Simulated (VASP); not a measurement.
Wanted: the native input for a VASP 6.6.1 run.

```yaml
Task: single point
Functional: PBE
Potentials_or_basis: VASP PAW PBE potentials, release 64 (Li_sv, Si)
Cutoff: 520 eV
k_mesh: 12 × 12 × 8
Occupations: gaussian, width 0.1 eV
Spin: no spin polarisation
Dipole_correction: no
Further_INCAR_settings: ALGO = Fast; EDIFF = 1e-06; NBANDS = 20
```

The structure of LiSi2 lies in POSCAR:

```
LiSi2
1.0
    4.2808798830      0.0000000000      0.0000000000
   -2.1404399415      3.7073507292      0.0000000000
    0.0000000000      0.0000000000      5.6461624996
Li Si
2 4
Direct
    0.0000000000      0.0000000000      0.2500000000
    0.0000000000      0.0000000000      0.7500000000
    0.6666666667      0.3333333333      0.0341206739
    0.3333333333      0.6666666667      0.5341206739
    0.6666666667      0.3333333333      0.4658793261
    0.3333333333      0.6666666667      0.9658793261
```

The cell was built by a generator and needn't be a form met in nature.

These files were run (other wordings do the same):

INCAR

```
SYSTEM = LiSi2
  PREC = Accurate
  ENCUT = 520
  EDIFF = 1E-6
  ISMEAR = 0
  SIGMA = 0.1
  LREAL = .FALSE.
  LASPH = .TRUE.
  NELM = 60
  ALGO = Fast
  ISIF = 2
  LWAVE = .FALSE.
  LCHARG = .FALSE.
  GGA = PE
  NBANDS = 20
```

KPOINTS

```
Automatic mesh
0
G
  12 12 8
  0 0 0
```

Potentials or basis: VASP PAW PBE potentials, release 64 (Li_sv, Si).

Command:

```bash
$ cat potpaw_PBE.64/Li_sv/POTCAR potpaw_PBE.64/Si/POTCAR > POTCAR
$ mpirun -np 1 vasp_std > vasp.out
```

Results of the run:

```yaml
Largest_force: 0.005 eV/Å
Band_gap_on_the_k_mesh: none (metal or under the smearing width)
```

It took 2.4 min on 1 thread of Intel(R) Xeon(R) 6975P-C (Granite Rapids), on a shared host, peak memory 0.27 GiB.
